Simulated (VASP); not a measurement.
Calculation: PBE GGA, VASP's PBE PAW potentials (set 64) (plane waves; VASP).

Input for VASP

File KPOINTS:
```
Automatic mesh
0
Gamma
14 14 14
0 0 0
```

POSCAR:
```
VN
1
    0.0000000000     2.1424459454     2.0600441782
    2.1424459454     0.0000000000     2.0600441782
    2.1424459454     2.1424459454     0.0000000000
V N
1 1
Direct
  0.0000000000   0.0000000000   0.0000000000
  0.5000000000   0.5000000000   0.5000000000
```

**INCAR**
```
! general
SYSTEM =VN
PREC   =Accurate
ENCUT  =600   ! plane-wave cut-off (eV)
LREAL  =.False.   ! projection in real space or not
LASPH  =.True.   ! aspherical one-centre terms

! electronic loop
EDIFF  =1E-7
NELM   =100
ALGO   =Normal   ! blocked Davidson
LMAXMIX=4   ! l cut-off of mixed one-centre charges

! smearing
ISMEAR =1   ! Methfessel-Paxton
SIGMA  =0.1   ! width (eV)

! functional
GGA    =PE   ! PBE

! ions
IBRION =2   ! conjugate gradients
NSW    =30   ! most ionic steps
ISIF   =2   ! forces and stress, cell fixed
EDIFFG =-0.01   ! ionic stop

! output
LWAVE  =.False.
LCHARG =.False.
```

POTCAR, in this order: V_sv N (PBE.64 set). Program: vasp_std.

Question: Predict the energy per atom (σ→0), pressure, band gap (on the k-mesh).

Answer: 
| Item | Result |
|---|---|
| energy per atom (σ→0) | -9.592 eV/atom |
| band gap (on the k-mesh) | none (metal, semimetal or under 0.01 eV) |
| pressure | -201.1 kbar |

**OSZICAR**
```
...
DAV:   9    -0.191876555241E+02    0.49942E-03   -0.30266E-02  6804   0.192E+00    0.522E-01
DAV:  10    -0.191844012318E+02    0.32543E-02   -0.63880E-03  7874   0.120E+00    0.306E-01
DAV:  11    -0.191838905485E+02    0.51068E-03   -0.36629E-03  6554   0.840E-01    0.136E-01
DAV:  12    -0.191838468035E+02    0.43745E-04   -0.14963E-04  6354   0.185E-01    0.694E-02
DAV:  13    -0.191838349762E+02    0.11827E-04   -0.44736E-05  6694   0.942E-02    0.110E-02
DAV:  14    -0.191838348756E+02    0.10055E-06   -0.16431E-06  6814   0.165E-02    0.334E-03
DAV:  15    -0.191838348573E+02    0.18285E-07   -0.29948E-08  3262   0.245E-03
   1 F= -.19183835E+02 E0= -.19183492E+02  d E =-.191838E+02
```

The compound is VN in the rock salt structure, which distorts at low temperature. This cell was strained or had an atom moved on purpose. The run is not spin-polarised, so no magnetic state was tried. VASP warned that the highest band is occupied, so more bands are needed.
